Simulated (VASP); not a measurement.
# H2CO2 in VASP: further runs, part 2 of 2

VASP 6.6.1. Earlier steps stand in the parts before.

### Step 3. Single point, LDA

File INCAR:

```
SYSTEM = H2CO2
  PREC = Accurate
  ENCUT = 520
  EDIFF = 1E-6
  ISMEAR = -1
  SIGMA = 0.05
  LREAL = Auto
  LASPH = .True.
  NELM = 100
  ALGO = Normal
  ISIF = 2
  LWAVE = .False.
  LCHARG = .False.
  GGA = CA
  NBANDS = 98
```

File KPOINTS:

```
Automatic mesh
0
Gamma
  1 1 1
  0 0 0
```

File POSCAR:

```
H2CO2
1.0
    7.3876590000      0.0000000000      0.0000000000
    0.0000000000      7.3876590000      0.0000000000
    0.0000000000      0.0000000000      7.3876590000
O C H
16 8 16
Direct
    0.2758654670      1.0486271768      0.6694136803
    0.4982769237      0.8368144767      0.6449810420
    0.4608090330      0.4360515286      0.7363225617
    0.7339537464      0.5488612834      0.7005737541
    0.6574071705      0.5989989522      0.1508190890
    0.7513340830      0.8211126150     -0.0198709767
    0.2264858191      0.1973967667      0.2808873555
    0.4048508465      0.2282590466      0.0392005099
    0.0906511792      0.6606152233     -0.1362407225
    0.2943557628      0.8473726251     -0.0405541187
    0.9909363710      0.1372153208      1.0644508633
    0.7156800280      0.1611200517      0.9423147441
    0.1193612212      0.3891083766      0.6129546586
    0.2216128276      0.5746610665      0.3892437374
    0.8812669886     -0.0478771421      0.6493938066
    0.7980606576      0.0126156337      0.3561750752
    0.3972571013      0.9520471911      0.5796964911
    0.5729961277      0.5164964977      0.6383483591
    0.6492719818      0.7560987858      0.1127826826
    0.3768582172      0.2247802721      0.2012139434
    0.2410100412      0.6899885336     -0.0351938280
    0.8429733966      0.2198937444      1.0514968273
    0.0982178522      0.4970451397      0.4665212620
    0.8953174477      0.0347877453      0.4855123930
    0.2748502604      1.0093995946      0.8006731226
    0.3913553671      1.0155314424      0.4475707393
    0.5376534028      0.2235214159      0.9874305243
    0.5488748195      0.5639134129      0.4951230153
    0.7250876089      0.5438529309     -0.1700944778
    0.5545735124      0.8628985176      0.1748321085
    0.0976358005      0.1553536783      0.1762263256
    0.4909132920      0.2751615904      0.2796826437
    0.0713487182      0.7896547472     -0.2079143068
    0.3078106339      0.6024506545      0.0731896261
    0.7258862381     -0.0330415900      0.9529541090
    0.8048422376      0.3500567636      1.1295865172
    0.2469253115      0.4045259804      0.6612920277
   -0.0312142182      0.4998335738      0.4023737425
    0.7923755008     -0.1539729974      0.6508692402
    1.0140560088      0.1226369544      0.5030010183
```

Potentials or basis: VASP PAW LDA potentials, release 64 (O, C, H).

Launch:

```
$ cat potpaw_LDA.64/O/POTCAR potpaw_LDA.64/C/POTCAR potpaw_LDA.64/H/POTCAR > POTCAR
$ mpirun -np 1 vasp_gam > vasp.out
```

Run time: 76 s. Hardware: 1 thread of AMD EPYC 7R43 (Zen 3), shared host; peak memory 0.26 GiB.

Results (log left out):

```yaml
Free_energy: -258.2341 eV
Pressure: -1.7 GPa
Largest_force: 4.190 eV/Å
Band_gap_on_the_k_mesh: 3.81 eV, direct
```

Forces on the atoms (eV/Å):
```
O    0.101 -0.397  0.500
O   -0.577  0.882 -0.827
O    0.343  0.907 -1.193
O    0.685  0.871 -1.681
O   -0.299 -2.522  0.939
O   -0.864  1.122  0.180
O    1.075 -0.478 -1.049
O   -1.163 -0.720 -3.960
O    1.006  0.887 -0.271
O    1.291  0.362  0.690
O   -0.725  0.007 -0.468
O    1.203  0.696  1.504
O   -0.922  1.283 -1.548
O    0.402  0.477  0.216
O   -0.380 -1.298 -0.740
O   -0.333 -0.017  0.017
C    0.317  0.253  1.415
C   -1.729 -1.052  0.343
C    0.141  3.290 -1.436
C   -1.188  1.015  3.693
C   -1.617  2.101 -0.347
C   -1.202 -0.030 -0.535
C    2.112 -1.351  1.129
C    0.158 -0.589  1.682
H   -0.080 -0.362  0.161
H    0.584 -0.587 -1.262
H    0.845  0.003 -0.031
H    0.074 -0.470  0.478
H    0.410 -0.162  1.947
H    0.566 -0.943 -0.144
H    0.158  0.761 -0.152
H    0.540 -0.166  1.087
H    0.096 -2.450  1.532
H   -1.057 -0.424 -1.127
H    0.407 -1.316  0.225
H    0.566 -0.856 -0.454
H    0.439 -0.037 -0.035
H   -1.725 -0.224  0.089
H    0.092  0.929 -0.120
H    0.250  0.605 -0.445
```

Stress tensor (GPa, compression positive):
```
-1.99  2.02 -0.85
 2.02 -2.61  1.96
-0.85  1.96 -0.46
```

Levels at points of the mesh, in eV from the valence-band top:
```tsv
k point	band 68	band 69	band 70	band 71	band 72	band 73	band 74	band 75	band 76	band 77
(0.00, 0.00, 0.00)	-0.59	-0.50	-0.28	-0.12	0.00	3.81	4.13	4.32	4.63	4.69
```

Caveat: the standard files for N, O and F lose accuracy on very short bonds.

### Step 4. Single point, LDA

File INCAR:

```
SYSTEM = H2CO2
  ALGO = Normal
  EDIFF = 1E-6
  ENCUT = 520
  ISIF = 2
  ISMEAR = -1
  LASPH = .TRUE.
  LCHARG = .FALSE.
  LREAL = Auto
  LWAVE = .FALSE.
  NBANDS = 98
  NELM = 100
  PREC = Accurate
  SIGMA = 0.05
```

File KPOINTS:

```
k-points
0
G
  1 1 1
  0 0 0
```

File POSCAR:

```
H2CO2
1.0
    7.3876590000      0.0000000000      0.0000000000
    0.0000000000      7.3876590000      0.0000000000
    0.0000000000      0.0000000000      7.3876590000
O C H
16 8 16
Direct
    0.2475073633      0.9497054480      0.6733120736
    0.5353116596      0.8365031467      0.6128734420
    0.4247353593      0.4850115578      0.7295680540
    0.7088443037      0.5109196296      0.6584359132
    0.6345853267      0.5731179525      0.1723143962
    0.7118493152      0.7529854857     -0.0553761347
    0.2607050488      0.2927178962      0.2473313942
    0.4610256104      0.1676985903      0.0773181328
    0.0783198033      0.6875249656     -0.1547580905
    0.2795337468      0.8348652801     -0.0064161056
    1.0671580808      0.1326536593      1.0442685565
    0.7709749462      0.0981230996      0.9858061938
    0.1301224109      0.4280923091      0.5722245707
    0.1634888670      0.6973927735      0.4293782374
    0.8687054993     -0.1176015298      0.5621672576
    0.7570463120      0.1551371009      0.4786631327
    0.3916666971      0.9041565129      0.5635073303
    0.5473587777      0.4656820246      0.6183014132
    0.6697114742      0.7270368056      0.1145694462
    0.4280110926      0.2667015356      0.2124353601
    0.1808285954      0.7032268273     -0.0150792017
    0.9020448832      0.1864596078      1.0516727965
    0.0811353096      0.5580658230      0.4672251386
    0.8805495760      0.0549023716      0.5176064569
    0.3048733029      0.9332997097      0.8048016293
    0.3600057880      0.9708894252      0.4377435396
    0.6210221668      0.1416416215      1.0321402220
    0.5322931121      0.4221499666      0.4732080893
    0.7161131828      0.5951817754     -0.2299375215
    0.6736098675      0.8537887306      0.1969771480
    0.1732754584      0.2097958230      0.1308533596
    0.5529491819      0.3357761911      0.2753375596
    0.1195507264      0.7890456232     -0.2278935722
    0.1765917999      0.6298883043      0.1127691465
    0.7548263936     -0.1184136951      0.9366025151
    0.8552641642      0.3168256683      1.1339586735
    0.2462755793      0.4444032947      0.6585035936
   -0.0548617634      0.5362591858      0.3993822671
    0.7365120669     -0.1598341234      0.5657543208
    1.0293923962      0.0896901170      0.5065610094
```

Launch:

```
$ cat potpaw_LDA.64/O/POTCAR potpaw_LDA.64/C/POTCAR potpaw_LDA.64/H/POTCAR > POTCAR
$ mpirun -np 1 vasp_gam > vasp.out
```

Wall time 78 s (1 thread of AMD EPYC 7R43 (Zen 3), shared host); peak memory 0.25 GiB.

It converged, with:

* Free energy: -258.6953 eV
* Pressure: -0.6 GPa
* Largest force: 3.188 eV/Å
* Band gap on the k mesh: 3.39 eV, direct

Forces in eV/Å, atoms in the order of the input:
```
O    3.123 -0.453  0.456
O   -1.563  0.216 -0.080
O   -0.793 -0.512 -0.030
O    1.848  1.052  0.353
O    0.488  1.974 -0.423
O    0.236 -0.051 -0.249
O    1.476  0.293  0.404
O    1.754 -0.667 -0.656
O   -1.413 -2.369  0.476
O    2.150  1.101  0.410
O   -2.824  0.314 -0.641
O    0.276 -0.631 -0.494
O   -0.241 -0.489  0.768
O    0.542 -0.158 -0.016
O   -0.452 -0.011  0.234
O   -0.690  0.377 -0.243
C   -1.046  0.802  1.180
C   -0.789  0.354  0.151
C   -0.553 -2.387  0.914
C   -0.379  0.351 -0.834
C    0.423  1.421  1.092
C    1.304  1.077  1.592
C   -0.326  0.159 -0.723
C    1.499 -0.672 -0.498
H   -1.122 -0.110 -0.014
H    0.307 -0.247 -1.395
H   -1.022  0.404  0.340
H   -0.126 -0.035  0.821
H   -0.266 -0.737 -0.338
H   -0.136 -0.237  0.183
H   -0.170  0.433  0.653
H   -1.460 -0.536  0.018
H   -0.102  1.003 -1.836
H   -0.705 -1.341  0.087
H    0.083  0.576 -0.517
H    0.910 -1.240 -0.913
H   -0.027  0.494 -0.944
H    0.311 -0.297  0.450
H    0.004  0.481 -0.023
H   -0.529  0.298  0.285
```

Stress tensor (GPa, compression positive):
```
-2.42  2.21 -0.21
 2.21 -0.16 -0.53
-0.21 -0.53  0.64
```

Levels at points of the mesh, in eV from the valence-band top:
| k point | band 69 | band 70 | band 71 | band 72 | band 73 | band 74 | band 75 | band 76 |
| --- | --- | --- | --- | --- | --- | --- | --- | --- |
| (0.00, 0.00, 0.00) | -0.76 | -0.70 | -0.38 | 0.00 | 3.39 | 3.87 | 4.06 | 4.31 |

Caveat: the standard files for N, O and F lose accuracy on very short bonds. LDA gaps usually lie below the measured ones, often by a third to a half.
